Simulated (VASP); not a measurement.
# Ta2Au3 (Pm-3m) in VASP: a series of runs

The runs below take Ta2Au3 through relaxation of cell and atoms, single point, with PBE.

Everything below comes from runs of VASP 6.6.1. Logs are shortened: lines on timing, memory, paths and dates and some standing lists are left out, and cuts for length are marked.

**1. The cell of the first run**

Symmetry: Pm-3m, No. 221, cubic system. The conventional cell has a = 4.540 Å, b = 4.540 Å, c = 4.540 Å, α = 90.00°, β = 90.00°, γ = 90.00°. Around Ta (site symmetry m-3m) lie 6 Au at 2.27 Å. Ta (site symmetry m-3m) is surrounded by 12 Au at 3.21 Å. Au (site symmetry 4/mmm) is surrounded by 2 Ta at 2.27 Å.

The cell was built by a generator and needn't be a form met in nature.

**2. Relaxation of cell and atoms, PBE (random cell by space group and Wyckoff sites (Pm-3m, No. 221))**

INCAR

```
SYSTEM = Ta2Au3
  PREC = Accurate
  ENCUT = 600
  EDIFF = 1E-7
  ISMEAR = 0
  SIGMA = 0.1
  LREAL = .False.
  LASPH = .True.
  NELM = 80
  ALGO = Normal
  ISIF = 3
  LWAVE = .False.
  LCHARG = .False.
  GGA = PE
  IBRION = 2
  NSW = 90
  EDIFFG = -0.04
```

KPOINTS

```
Automatic mesh
0
Gamma
  4 4 4
  0 0 0
```

POSCAR

```
Ta2Au3
1.0
    4.5404550700      0.0000000000      0.0000000000
    0.0000000000      4.5404550700      0.0000000000
    0.0000000000      0.0000000000      4.5404550700
Ta Au
2 3
Direct
    0.5000000000      0.5000000000      0.5000000000
    0.0000000000      0.0000000000      0.0000000000
    0.0000000000      0.5000000000      0.5000000000
    0.5000000000      0.0000000000      0.5000000000
    0.5000000000      0.5000000000      0.0000000000
```

Potentials or basis: VASP PAW PBE potentials, release 64 (Ta_pv, Au).

Run with:

```
$ cat potpaw_PBE.64/Ta_pv/POTCAR potpaw_PBE.64/Au/POTCAR > POTCAR
$ mpirun -np 1 vasp_std > vasp.out
```

OUTCAR:

```text
SYSTEM = Ta2Au3
   PREC = Accurate
   ENCUT = 600
   EDIFF = 1E-7
   ISMEAR = 0
   LREAL = .False.
   LASPH = .True.
   NELM = 80
   ISIF = 3
   GGA = PE
   IBRION = 2
   NSW = 90
   EDIFFG = -0.04

 ion  position               nearest neighbor table
   1  0.500  0.500  0.500-   3 2.27   4 2.27   5 2.27   5 2.27   4 2.27   3 2.27
   2  0.000  0.000  0.000-   3 3.21   4 3.21   5 3.21   3 3.21   4 3.21   3 3.21   5 3.21   3 3.21
                             4 3.21   5 3.21   4 3.21   5 3.21
   3  0.000  0.500  0.500-   1 2.27   1 2.27   4 3.21   5 3.21   2 3.21   5 3.21   2 3.21   4 3.21
                             2 3.21   2 3.21   4 3.21   5 3.21   5 3.21   4 3.21
   4  0.500  0.000  0.500-   1 2.27   1 2.27   3 3.21   5 3.21   2 3.21   5 3.21   2 3.21   3 3.21
                             5 3.21   5 3.21   2 3.21   3 3.21   2 3.21   3 3.21
   5  0.500  0.500  0.000-   1 2.27   1 2.27   3 3.21   4 3.21   2 3.21   3 3.21   4 3.21   2 3.21
                             4 3.21   4 3.21   2 3.21   3 3.21   3 3.21   2 3.21

  LATTYP: Found a simple cubic cell.
 ALAT       =     4.5404550700

  Lattice vectors:

 A1 = (   4.5404550700,   0.0000000000,   0.0000000000)
 A2 = (   0.0000000000,   4.5404550700,   0.0000000000)
 A3 = (   0.0000000000,   0.0000000000,   4.5404550700)

Analysis of symmetry for initial positions (statically):
=====================================================================
 Subroutine PRICEL returns:
 Original cell was already a primitive cell.

 Routine SETGRP: Setting up the symmetry group for a
 simple cubic supercell.

 Subroutine GETGRP returns: Found 48 space group operations
 (whereof 48 operations were pure point group operations)
 out of a pool of 48 trial point group operations.

The static configuration has the point symmetry O_h .

Analysis of symmetry for dynamics (positions and initial velocities):
=====================================================================
 Subroutine PRICEL returns:
 Original cell was already a primitive cell.

 Routine SETGRP: Setting up the symmetry group for a
 simple cubic supercell.

 Subroutine GETGRP returns: Found 48 space group operations
 (whereof 48 operations were pure point group operations)
 out of a pool of 48 trial point group operations.

The dynamic configuration has the point symmetry O_h .

 Subroutine INISYM returns: Found 48 space group operations
 (whereof 48 operations are pure point group operations),
 and found     1 'primitive' translations

----------------------------------------------------------------------------------------

                                     Primitive cell

  volume of cell :      93.6048

  direct lattice vectors                    reciprocal lattice vectors
     4.540455070  0.000000000  0.000000000     0.220242241  0.000000000  0.000000000
     0.000000000  4.540455070  0.000000000     0.000000000  0.220242241  0.000000000
     0.000000000  0.000000000  4.540455070     0.000000000  0.000000000  0.220242241

  length of vectors
     4.540455070  4.540455070  4.540455070     0.220242241  0.220242241  0.220242241

  position of ions in fractional coordinates (direct lattice)
     0.500000000  0.500000000  0.500000000
     0.000000000  0.000000000  0.000000000
     0.000000000  0.500000000  0.500000000
     0.500000000  0.000000000  0.500000000
     0.500000000  0.500000000  0.000000000

  ion indices of the primitive-cell ions
   primitive index   ion index
                 1           1
                 2           2
                 3           3
                 4           4
                 5           5

----------------------------------------------------------------------------------------

 KPOINTS: Automatic mesh

Automatic generation of k-mesh.
 Grid dimensions read from file:
 generate k-points for:    4    4    4

 Generating k-lattice:

  Cartesian coordinates                     Fractional coordinates (reciprocal lattice)
     0.055060560  0.000000000  0.000000000     0.250000000  0.000000000  0.000000000
     0.000000000  0.055060560  0.000000000     0.000000000  0.250000000  0.000000000
     0.000000000  0.000000000  0.055060560     0.000000000  0.000000000  0.250000000

  Length of vectors
     0.055060560  0.055060560  0.055060560

  Shift w.r.t. Gamma in fractional coordinates (k-lattice)
     0.000000000  0.000000000  0.000000000

 Subroutine IBZKPT returns following result:
 ===========================================

 Found     10 irreducible k-points:

 Following reciprocal coordinates:
            Coordinates               Weight
  0.000000  0.000000  0.000000      1.000000
  0.250000  0.000000  0.000000      6.000000
  0.500000  0.000000  0.000000      3.000000
  0.250000  0.250000  0.000000     12.000000
  0.500000  0.250000  0.000000     12.000000
  0.500000  0.500000  0.000000      3.000000
  0.250000  0.250000  0.250000      8.000000
  0.500000  0.250000  0.250000     12.000000
  0.500000  0.500000  0.250000      6.000000
  0.500000  0.500000  0.500000      1.000000
   k-points           NKPTS =     10   k-points in BZ     NKDIM =     10   number of bands    NBANDS=     33
   number of dos      NEDOS =    301   number of ions     NIONS =      5
   total plane-waves  NPLWV =  46656
   dimension x,y,z NGX =    36 NGY =   36 NGZ =   36
   dimension x,y,z NGXF=    72 NGYF=   72 NGZF=   72
   ions per type =               2   3
   NGX,Y,Z   is equivalent  to a cutoff of  13.18, 13.18, 13.18 a.u.
   NGXF,Y,Z  is equivalent  to a cutoff of  26.36, 26.36, 26.36 a.u.
 SYSTEM =  Ta2Au3
   PREC   = accura    normal or accurate (medium, high low for compatibility)
   ISTART =      0    job   : 0-new  1-cont  2-samecut
   ICHARG =      2    charge: 1-file 2-atom 10-const
   ISPIN  =      1    spin polarized calculation?
   LNONCOLLINEAR =      F non collinear calculations
   LSORBIT =      F    spin-orbit coupling
   LASPH  =      T    aspherical Exc in radial PAW
   ENCUT  =  600.0 eV  44.10 Ry    6.64 a.u.   9.07  9.07  9.07*2*pi/ulx,y,z
   NELM   =     80;   NELMIN=  2; NELMDL= -5     # of ELM steps
   EDIFF  = 0.1E-06   stopping-criterion for ELM
   LREAL  =      F    real-space projection
   EDIFFG = -.4E-01   stopping-criterion for IOM
   NSW    =     90    number of steps for IOM
   IBRION =      2    ionic relax: 0-MD 1-quasi-New 2-CG
   NFREE  =      1    steps in history (QN), initial steepest desc. (CG)
   ISIF   =      3    stress and relaxation
   ISYM   =      2    0-nonsym 1-usesym 2-fastsym
   POTIM  = 0.5000    time-step for ionic-motion
   TEBEG  =    0.0;   TEEND  =   0.0 temperature during run
   PSTRESS=    0.0 pullay stress
   NELECT =      55.0000    total number of electrons
   NUPDOWN=      -1.0000    fix difference up-down
   EMIN   =  10.00;   EMAX   =-10.00  energy-range for DOS
   EFERMI =   0.00;   METHOD = LEGACY
   ISMEAR =     0;   SIGMA  =   0.10  broadening in eV -4-tet -1-fermi 0-gaus
   EFERMI_NEDOS =   21; number of points for ismear=-14 and -15
   IALGO  =     38    algorithm
   IMIX   =      4    mixing-type and parameters
     AMIX     =   0.40;   BMIX     =  1.00
     AMIX_MAG =   1.60;   BMIX_MAG =  1.00
  volume/ion in A,a.u.               =      18.72       126.34
  Fermi-wavevector in a.u.,A,eV,Ry     =   1.371186  2.591166 25.581005  1.880151
  Thomas-Fermi vector in A             =   2.496905
   LORBIT       =      0    0 simple, 1 ext, 2 COOP (PROOUT), +10 PAW based schemes
   GGA     = PE    functional components
   LHFCALC =     F    Hartree Fock is set to
   AEXX    =    0.0000 exact exchange contribution
   IVDW    =     0    specifies the selected vdW correction
   LEPSILON=     F    determine dielectric tensor
   LRPA    =     F    only Hartree local field effects (RPA)
 conjugate gradient relaxation of ions
 non-spin polarized calculation
 Gauss-broadening in eV      SIGMA  =   0.10
  energy-cutoff  :      600.00
  volume of cell :       93.60
 maximum number of plane-waves:      3136
   NGX = 19   NGY = 19   NGZ = 19

--------------------------------------- Ionic step        1  -------------------------------------------

 number of electron      55.0000009 magnetization

 Free energy of the ion-electron system (eV)
  ---------------------------------------------------
  ext. energy  EPLUGINS =         0.00000000
  ---------------------------------------------------
  free energy    TOTEN  =       -22.53354732 eV

  energy without entropy =      -22.52157148  energy(sigma->0) =      -22.52755940

 E-fermi :   7.8729     XC(G=0): -12.1065

 val. band max:        7.8614995689   @ k =   0.5000   0.0000   0.0000
 cond. band min:       7.9234517603   @ k =   0.0000   0.0000   0.0000
 fundamental gap:      0.0619521914
 Fermi energy:         7.8728955217

 k-point     1 :       0.0000    0.0000    0.0000
  band No.  band energies     occupation
      1     -27.9148      2.00000
      2     -27.9148      2.00000
      3     -27.9148      2.00000
      4     -27.0661      2.00000
      5     -27.0661      2.00000
      6     -27.0661      2.00000
[... 25 lines left out ...]
     32       9.7975      0.00000
[... 829 lines left out ...]
 POSITION                                       TOTAL-FORCE (eV/Angst)
 -----------------------------------------------------------------------------------
      2.48223      2.48223      2.48223        -0.000000     -0.000000      0.000000
      0.00000      0.00000      0.00000        -0.000000      0.000000      0.000000
     -0.00000      2.48223      2.48223         0.000000     -0.000000      0.000000
      2.48223      0.00000      2.48223        -0.000000     -0.000000      0.000000
      2.48223      2.48223      0.00000        -0.000000      0.000000      0.000000
 -----------------------------------------------------------------------------------
    total drift:                                0.000000      0.000000      0.000000

  FREE ENERGIE OF THE ION-ELECTRON SYSTEM (eV)
  ---------------------------------------------------
  free  energy   TOTEN  =       -25.6762741622 eV

  energy  without entropy=      -25.6681796378  energy(sigma->0) =      -25.67222690

--------------------------------------- Ionic step        5  -------------------------------------------

 number of electron      55.0000000 magnetization

 Free energy of the ion-electron system (eV)
  ---------------------------------------------------
  ext. energy  EPLUGINS =         0.00000000
  ---------------------------------------------------
  free energy    TOTEN  =       -25.68170220 eV

  energy without entropy =      -25.67409568  energy(sigma->0) =      -25.67789894

 E-fermi :   4.8773     XC(G=0): -10.7648

 val. band max:        4.7753402074   @ k =   0.2500   0.0000   0.0000
 cond. band min:       5.0157891729   @ k =   0.5000   0.2500   0.0000
 fundamental gap:      0.2404489655
 Fermi energy:         4.8772837127

 k-point     1 :       0.0000    0.0000    0.0000
  band No.  band energies     occupation
      1     -31.1468      2.00000
      2     -31.1468      2.00000
      3     -31.1468      2.00000
      4     -30.0390      2.00000
      5     -30.0390      2.00000
      6     -30.0390      2.00000
[... 25 lines left out ...]
     32       6.0958      0.00000
[... 336 lines left out ...]
 VOLUME and BASIS-vectors are now :
 -----------------------------------------------------------------------------
  energy-cutoff  :      600.00
  volume of cell :      120.82
      direct lattice vectors                 reciprocal lattice vectors
     4.943671945  0.000000000  0.000000000     0.202278794 -0.000000000  0.000000000
     0.000000000  4.943671945  0.000000000    -0.000000000  0.202278794  0.000000000
    -0.000000000 -0.000000000  4.943671945     0.000000000  0.000000000  0.202278794

 POSITION                                       TOTAL-FORCE (eV/Angst)
 -----------------------------------------------------------------------------------
      2.47184      2.47184      2.47184        -0.000000     -0.000000      0.000000
      0.00000      0.00000      0.00000        -0.000000      0.000000      0.000000
     -0.00000      2.47184      2.47184         0.000000     -0.000000      0.000000
      2.47184      0.00000      2.47184        -0.000000     -0.000000      0.000000
      2.47184      2.47184      0.00000        -0.000000      0.000000      0.000000
 -----------------------------------------------------------------------------------
    total drift:                                0.000000      0.000000      0.000000

  FREE ENERGIE OF THE ION-ELECTRON SYSTEM (eV)
  ---------------------------------------------------
  free  energy   TOTEN  =       -25.6817022021 eV

  energy  without entropy=      -25.6740956850  energy(sigma->0) =      -25.67789894

 reached required accuracy - stopping structural energy minimisation
```

Wall time 3.2 min (1 thread of AMD EPYC 9R45 (Zen 5), shared host); peak memory 0.2 GiB.

What came out:

```yaml
Free_energy: -25.6817 eV
Relaxed_volume: 24.16 Å³/atom
Relaxed_cell: a = 4.944 Å, b = 4.944 Å, c = 4.944 Å, α = 90.00°, β = 90.00°, γ = 90.00°
Space_group_after_relaxing_to_0.05_Å: Pm-3m (No. 221)
Energy_gained_by_relaxing: 629.6 meV/atom
Ionic_steps: 5
Pressure_after_relaxing: 0.0 GPa
Band_gap_on_the_k_mesh: none (metal or under the smearing width)
```

Step by step:
```tsv
step	energy change (eV)	largest force (eV/Å)	pressure (GPa)	volume (Å³)
1	0.0000	0.0000	47.76	93.60
2	1.5684	0.0000	-12.66	191.38
3	-3.1082	0.0000	-2.99	124.99
4	-3.1427	0.0000	-1.15	122.35
5	-3.1482	0.0000	0.04	120.82
```

Final structure:
```
Ta Au
1.0
     4.94367    0.00000    0.00000
     0.00000    4.94367    0.00000
     0.00000    0.00000    4.94367
Ta Au
2 3
Direct
  0.50000 0.50000 0.50000
  0.00000 0.00000 0.00000
  0.00000 0.50000 0.50000
  0.50000 0.00000 0.50000
  0.50000 0.50000 0.00000
```

Levels at points of the mesh, in eV from the Fermi level:
```csv
k point,band 24,band 25,band 26,band 27,band 28,band 29,band 30,band 31
"(0.00, 0.00, 0.00)",-1.53,0.46,0.46,0.46,0.78,0.78,0.78,1.22
"(0.50, 0.00, 0.00)",-1.25,-0.42,-0.42,-0.27,-0.11,0.25,0.73,1.26
"(0.50, 0.50, 0.00)",-2.50,-2.50,-0.72,-0.29,-0.23,-0.23,0.53,0.60
"(0.50, 0.50, 0.50)",-2.02,-2.02,-2.01,-2.01,-2.01,-0.43,-0.43,0.80
```

Caveat: the volume moved by over 15 % at a fixed basis, so the end points are rough. The run has no spin-orbit coupling, so splittings on Au, Ta are missing.

**3. Single point, PBE (random cell by space group and Wyckoff sites (Pm-3m, No. 221))**

INCAR

```
SYSTEM = Ta2Au3
PREC = Accurate
ENCUT = 520
EDIFF = 1E-6
ISMEAR = 0
SIGMA = 0.1
LREAL = .False.
LASPH = .True.
NELM = 60
ALGO = Normal
ISIF = 2
LWAVE = .False.
LCHARG = .False.
GGA = PE
NBANDS = 36
```

KPOINTS is that of step 2.

POSCAR is that of step 2.

Potentials or basis: VASP PAW PBE potentials, release 64 (Ta_pv, Au).

Run with:

```
$ cat potpaw_PBE.64/Ta_pv/POTCAR potpaw_PBE.64/Au/POTCAR > POTCAR
$ mpirun -np 1 vasp_std > vasp.out
```

Wall time 27 s (1 thread of AMD EPYC 9R45 (Zen 5), shared host); peak memory 0.18 GiB.

It converged, with:

```
Free energy            : -22.5337 eV
Pressure               : 47.7 GPa
Band gap on the k mesh : none (metal or under the smearing width)
```

Levels at points of the mesh, in eV from the Fermi level:
| k point | band 24 | band 25 | band 26 | band 27 | band 28 | band 29 | band 30 | band 31 |
| --- | --- | --- | --- | --- | --- | --- | --- | --- |
| (0.00, 0.00, 0.00) | -1.68 | 0.05 | 0.05 | 0.05 | 1.19 | 1.19 | 1.19 | 1.92 |
| (0.50, 0.00, 0.00) | -1.29 | -0.86 | -0.86 | -0.31 | -0.01 | 0.25 | 1.09 | 1.57 |
| (0.50, 0.50, 0.00) | -2.84 | -2.84 | -0.48 | -0.47 | -0.47 | -0.32 | 0.44 | 0.60 |
| (0.50, 0.50, 0.50) | -3.34 | -2.52 | -2.25 | -2.25 | -2.25 | -0.57 | -0.57 | 1.12 |

Caveat: the pressure on the cell as given is tens of GPa. The run has no spin-orbit coupling, so splittings on Au, Ta are missing.
